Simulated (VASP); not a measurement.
Method: PBE GGA, VASP's PBE PAW potentials (set 64) (plane waves; VASP).

VASP ran on this input.

**INCAR**
```
! general
SYSTEM =Nb(111) slab
PREC   =Normal
ENCUT  =400
LREAL  =F
LASPH  =T

! electronic loop
EDIFF  =1E-5
NELM   =100
NELMIN =4
ALGO   =Normal
LMAXMIX=4

! smearing
ISMEAR =1
SIGMA  =0.1

! functional
GGA    =PE

! ions
IBRION =2
NSW    =120
ISIF   =2
EDIFFG =-0.03

! output
LWAVE  =T
LCHARG =F

! other
LDIPOL =T
IDIPOL =3
DIPOL  =0.5 0.5 0.5
```

**KPOINTS**
```
Automatic mesh
0
Gamma
7 7 1
0 0 0
```

POSCAR:
```
Nb(111) slab
1
    4.6790822083    -0.0000000000     0.0000000000
   -2.3395406028     4.0522037710     0.0000000000
   -0.0000000000     0.0000000000    30.3209566212
Nb
16
Direct
  0.0000000000   0.0000000000   0.2726271835
  0.6666670000   0.3333330000   0.2960989813
  0.3333330000   0.6666670000   0.3215370169
  0.0000000000   0.0000000000   0.3584696891
  0.6666670000   0.3333330000   0.3875705686
  0.3333330000   0.6666670000   0.4194925213
  0.0000000000   0.0000000000   0.4516051679
  0.6666670000   0.3333330000   0.4827309104
  0.3333330000   0.6666670000   0.5172690896
  0.0000000000   0.0000000000   0.5483948321
  0.6666670000   0.3333330000   0.5805074787
  0.3333330000   0.6666670000   0.6124294314
  0.0000000000   0.0000000000   0.6415303109
  0.6666670000   0.3333330000   0.6784629831
  0.3333330000   0.6666670000   0.7039010187
  0.0000000000   0.0000000000   0.7273728165
```

POTCAR, in this order: Nb_sv (PBE.64 set). Program: vasp_std.

The run wrote:

**OSZICAR**
```
...
DAV:   1    -0.157767078492E+03    0.57816E-02   -0.15591E+00  2096   0.525E+00    0.215E-01
DAV:   2    -0.157780818475E+03   -0.13740E-01   -0.87450E-02  2152   0.137E+00    0.405E-01
DAV:   3    -0.157776085646E+03    0.47328E-02   -0.24397E-02  2880   0.769E-01    0.181E-01
DAV:   4    -0.157775231420E+03    0.85423E-03   -0.32779E-03  3056   0.258E-01    0.903E-02
DAV:   5    -0.157775253095E+03   -0.21675E-04   -0.58744E-04  3040   0.112E-01    0.522E-02
DAV:   6    -0.157775271299E+03   -0.18204E-04   -0.56158E-04  3152   0.124E-01    0.410E-02
DAV:   7    -0.157775229401E+03    0.41898E-04   -0.22300E-04  2944   0.801E-02    0.157E-02
DAV:   8    -0.157775226590E+03    0.28111E-05   -0.40474E-05  1944   0.332E-02
   8 F= -.15777523E+03 E0= -.15777893E+03  d E =-.237192E-02
       N       E                     dE             d eps       ncg     rms          rms(c)
DAV:   1    -0.157771081722E+03    0.41477E-02   -0.10558E+00  2104   0.432E+00    0.175E-01
DAV:   2    -0.157780229960E+03   -0.91482E-02   -0.58928E-02  2200   0.112E+00    0.327E-01
DAV:   3    -0.157777162258E+03    0.30677E-02   -0.16129E-02  2888   0.627E-01    0.148E-01
DAV:   4    -0.157776590958E+03    0.57130E-03   -0.22090E-03  3044   0.212E-01    0.737E-02
DAV:   5    -0.157776604662E+03   -0.13704E-04   -0.38678E-04  3016   0.905E-02    0.418E-02
DAV:   6    -0.157776617129E+03   -0.12467E-04   -0.36008E-04  3096   0.979E-02    0.331E-02
DAV:   7    -0.157776591343E+03    0.25786E-04   -0.14396E-04  2656   0.642E-02    0.129E-02
DAV:   8    -0.157776588951E+03    0.23923E-05   -0.20094E-05  1520   0.280E-02
   9 F= -.15777659E+03 E0= -.15778033E+03  d E =-.373428E-02
       N       E                     dE             d eps       ncg     rms          rms(c)
DAV:   1    -0.157755582262E+03    0.21009E-01   -0.42178E+00  2096   0.863E+00    0.367E-01
DAV:   2    -0.157791867839E+03   -0.36286E-01   -0.23787E-01  2216   0.225E+00    0.649E-01
DAV:   3    -0.157780684513E+03    0.11183E-01   -0.71737E-02  2880   0.126E+00    0.317E-01
DAV:   4    -0.157777715740E+03    0.29688E-02   -0.98086E-03  3004   0.453E-01    0.148E-01
DAV:   5    -0.157777761766E+03   -0.46025E-04   -0.17369E-03  3064   0.191E-01    0.866E-02
DAV:   6    -0.157777795932E+03   -0.34166E-04   -0.15121E-03  3232   0.201E-01    0.651E-02
DAV:   7    -0.157777694030E+03    0.10190E-03   -0.60289E-04  3472   0.129E-01    0.270E-02
DAV:   8    -0.157777685718E+03    0.83119E-05   -0.10995E-04  2576   0.517E-02    0.163E-02
DAV:   9    -0.157777686975E+03   -0.12565E-05   -0.16733E-05  1344   0.262E-02
  10 F= -.15777769E+03 E0= -.15778144E+03  d E =-.483230E-02
       N       E                     dE             d eps       ncg     rms          rms(c)
DAV:   1    -0.157775157700E+03    0.25280E-02   -0.78951E-01  2088   0.370E+00    0.151E-01
DAV:   2    -0.157787465738E+03   -0.12308E-01   -0.49526E-02  2360   0.111E+00    0.473E-01
DAV:   3    -0.157778908171E+03    0.85576E-02   -0.21784E-02  2848   0.766E-01    0.104E-01
DAV:   4    -0.157778889653E+03    0.18519E-04   -0.22508E-03  2952   0.194E-01    0.740E-02
DAV:   5    -0.157778868329E+03    0.21324E-04   -0.41468E-04  2856   0.112E-01    0.561E-02
DAV:   6    -0.157778846736E+03    0.21593E-04   -0.18067E-04  2872   0.884E-02    0.200E-02
DAV:   7    -0.157778848122E+03   -0.13859E-05   -0.83773E-05  2840   0.467E-02
  11 F= -.15777885E+03 E0= -.15778265E+03  d E =-.116115E-02
       N       E                     dE             d eps       ncg     rms          rms(c)
DAV:   1    -0.157747659582E+03    0.31187E-01   -0.70992E+00  2104   0.111E+01    0.475E-01
DAV:   2    -0.157858812915E+03   -0.11115E+00   -0.45742E-01  2368   0.334E+00    0.145E+00
DAV:   3    -0.157782017060E+03    0.76796E-01   -0.20947E-01  2840   0.224E+00    0.326E-01
DAV:   4    -0.157781313010E+03    0.70405E-03   -0.21564E-02  2920   0.606E-01    0.226E-01
DAV:   5    -0.157781100456E+03    0.21255E-03   -0.40504E-03  2920   0.352E-01    0.170E-01
DAV:   6    -0.157780872303E+03    0.22815E-03   -0.16953E-03  2888   0.268E-01    0.598E-02
DAV:   7    -0.157780884619E+03   -0.12316E-04   -0.81169E-04  3752   0.139E-01    0.390E-02
DAV:   8    -0.157780852541E+03    0.32079E-04   -0.19070E-04  3040   0.740E-02    0.224E-02
DAV:   9    -0.157780852511E+03    0.29926E-07   -0.75554E-05  2384   0.516E-02
  12 F= -.15778085E+03 E0= -.15778481E+03  d E =-.316554E-02
       N       E                     dE             d eps       ncg     rms          rms(c)
DAV:   1    -0.157775631182E+03    0.52214E-02   -0.11666E+00  2096   0.450E+00    0.186E-01
DAV:   2    -0.157794359734E+03   -0.18729E-01   -0.74166E-02  2368   0.136E+00    0.589E-01
DAV:   3    -0.157781111867E+03    0.13248E-01   -0.31797E-02  2848   0.941E-01    0.126E-01
DAV:   4    -0.157781106282E+03    0.55856E-05   -0.34359E-03  2984   0.238E-01    0.912E-02
DAV:   5    -0.157781068035E+03    0.38247E-04   -0.63849E-04  2872   0.139E-01    0.684E-02
DAV:   6    -0.157781031631E+03    0.36404E-04   -0.27017E-04  2880   0.108E-01    0.235E-02
DAV:   7    -0.157781033001E+03   -0.13698E-05   -0.12552E-04  3256   0.547E-02    0.143E-02
DAV:   8    -0.157781028270E+03    0.47310E-05   -0.18323E-05  1360   0.299E-02
  13 F= -.15778103E+03 E0= -.15778505E+03  d E =-.334130E-02
       N       E                     dE             d eps       ncg     rms          rms(c)
DAV:   1    -0.157780360105E+03    0.67290E-03   -0.14109E-01  2080   0.157E+00    0.651E-02
DAV:   2    -0.157782589004E+03   -0.22289E-02   -0.90479E-03  2368   0.470E-01    0.200E-01
DAV:   3    -0.157781025097E+03    0.15639E-02   -0.37195E-03  2852   0.334E-01    0.436E-02
DAV:   4    -0.157781022182E+03    0.29150E-05   -0.39042E-04  2824   0.828E-02    0.303E-02
DAV:   5    -0.157781018838E+03    0.33437E-05   -0.77429E-05  2256   0.498E-02
  14 F= -.15778102E+03 E0= -.15778501E+03  d E =-.333186E-02
       N       E                     dE             d eps       ncg     rms          rms(c)
DAV:   1    -0.157780742724E+03    0.27946E-03   -0.13037E-01  2016   0.150E+00    0.536E-02
DAV:   2    -0.157781634008E+03   -0.89128E-03   -0.79661E-03  2600   0.365E-01    0.758E-02
DAV:   3    -0.157781570617E+03    0.63391E-04   -0.12080E-03  2912   0.168E-01    0.561E-02
DAV:   4    -0.157781475960E+03    0.94657E-04   -0.28195E-04  2664   0.894E-02    0.266E-02
DAV:   5    -0.157781477956E+03   -0.19964E-05   -0.62224E-05  2232   0.438E-02
  15 F= -.15778148E+03 E0= -.15778562E+03  d E =-.459118E-03
       N       E                     dE             d eps       ncg     rms          rms(c)
DAV:   1    -0.157779231385E+03    0.22446E-02   -0.42882E-01  2016   0.271E+00    0.980E-02
DAV:   2    -0.157782151973E+03   -0.29206E-02   -0.26130E-02  2608   0.659E-01    0.140E-01
DAV:   3    -0.157781967581E+03    0.18439E-03   -0.39432E-03  2920   0.302E-01    0.104E-01
DAV:   4    -0.157781639378E+03    0.32820E-03   -0.10835E-03  2920   0.179E-01    0.519E-02
DAV:   5    -0.157781627460E+03    0.11917E-04   -0.22362E-04  2928   0.863E-02    0.384E-02
DAV:   6    -0.157781626904E+03    0.55689E-06   -0.12932E-04  2784   0.666E-02    0.119E-02
DAV:   7    -0.157781624168E+03    0.27357E-05   -0.30331E-05  1688   0.299E-02
  16 F= -.15778162E+03 E0= -.15778600E+03  d E =-.605329E-03
       N       E                     dE             d eps       ncg     rms          rms(c)
DAV:   1    -0.157781409890E+03    0.21701E-03   -0.47018E-02  2016   0.899E-01    0.329E-02
DAV:   2    -0.157781750015E+03   -0.34013E-03   -0.28943E-03  2624   0.219E-01    0.500E-02
DAV:   3    -0.157781707958E+03    0.42057E-04   -0.46123E-04  2824   0.106E-01    0.325E-02
DAV:   4    -0.157781675726E+03    0.32232E-04   -0.10744E-04  2120   0.566E-02    0.159E-02
DAV:   5    -0.157781673942E+03    0.17838E-05   -0.16332E-05  1456   0.289E-02
  17 F= -.15778167E+03 E0= -.15778597E+03  d E =-.655104E-03
```

OUTCAR:
```
------------------------ aborting loop because EDIFF is reached ----------------------------------------
  FORCE on cell =-STRESS in cart. coord.  units (eV):
  Direction    XX          YY          ZZ          XY          YZ          ZX
  --------------------------------------------------------------------------------------
  Total       -4.4722966     -4.4722960     -1.6550542     -0.0000006      0.0000000     -0.0000000
  in kB      -12.4636812    -12.4636794     -4.6124105     -0.0000015      0.0000000     -0.0000000
  external PRESSURE =      -9.8465904 kB  Pullay stress =       0.0000000 kB
  volume of cell :      574.90
      direct lattice vectors                 reciprocal lattice vectors
     4.679082208  0.000000000  0.000000000     0.213717126  0.123389622  0.000000000
    -2.339540603  4.052203771  0.000000000     0.000000000  0.246779298  0.000000000
     0.000000000  0.000000000 30.320956621     0.000000000  0.000000000  0.032980490
 POSITION                                       TOTAL-FORCE (eV/Angst)
 -----------------------------------------------------------------------------------
      0.00000      0.00000      8.32686         0.000000     -0.000000      0.004800
      2.33954      1.35073      9.00364        -0.000000      0.000000      0.003524
     -0.00000      2.70147      9.81507        -0.000000      0.000000     -0.000657
      0.00000      0.00000     10.92021         0.000000      0.000000     -0.014381
      2.33954      1.35073     11.79497         0.000000      0.000000      0.024586
     -0.00000      2.70147     12.75392         0.000000      0.000000      0.000990
      0.00000      0.00000     13.71157         0.000000      0.000000     -0.001737
      2.33954      1.35073     14.65151         0.000000     -0.000000      0.000524
     -0.00000      2.70147     15.66944        -0.000000      0.000000     -0.000524
      0.00000      0.00000     16.60939         0.000000     -0.000000      0.001737
      2.33954      1.35073     17.56704         0.000000     -0.000000     -0.000990
     -0.00000      2.70147     18.52598        -0.000000     -0.000000     -0.024586
      0.00000      0.00000     19.40075         0.000000     -0.000000      0.014381
      2.33954      1.35073     20.50588         0.000000     -0.000000      0.000657
     -0.00000      2.70147     21.31731         0.000000      0.000000     -0.003524
      0.00000      0.00000     21.99410         0.000000      0.000000     -0.004800
 -----------------------------------------------------------------------------------
    total drift:                                0.000000      0.000000      0.000000
  FREE ENERGIE OF THE ION-ELECTRON SYSTEM (eV)
  ---------------------------------------------------
  free  energy   TOTEN  =      -157.7816739421 eV

  energy  without entropy=     -157.7945741095  energy(sigma->0) =     -157.78597400

 reached required accuracy - stopping structural energy minimisation
```
(Selected blocks of OUTCAR.)

CONTCAR:
```
Nb(111) slab
   1.00000000000000
     4.6790822082999997    0.0000000000000000    0.0000000000000000
    -2.3395406028000001    4.0522037710000003    0.0000000000000000
     0.0000000000000000    0.0000000000000000   30.3209566212000006
  Nb
    16
Direct
     0.0000000000000000    0.0000000000000000    0.2746239034880447
     0.6666669999999968    0.3333330000000032    0.2969445773088484
     0.3333330000000032    0.6666669999999968    0.3237059524739613
     0.0000000000000000    0.0000000000000000    0.3601538404053301
     0.6666669999999968    0.3333330000000032    0.3890039620767526
     0.3333330000000032    0.6666669999999968    0.4206303761470602
     0.0000000000000000    0.0000000000000000    0.4522142417530034
     0.6666669999999968    0.3333330000000032    0.4832141335135231
     0.3333330000000032    0.6666669999999968    0.5167858664864770
     0.0000000000000000    0.0000000000000000    0.5477857582469964
     0.6666669999999968    0.3333330000000032    0.5793696238529399
     0.3333330000000032    0.6666669999999968    0.6109960379232473
     0.0000000000000000    0.0000000000000000    0.6398461595946696
     0.6666669999999968    0.3333330000000032    0.6762940475260385
     0.3333330000000032    0.6666669999999968    0.7030554226911517
     0.0000000000000000    0.0000000000000000    0.7253760965119554
```

The cell is a thin slab with vacuum, built from Nb (bcc): (111) face.
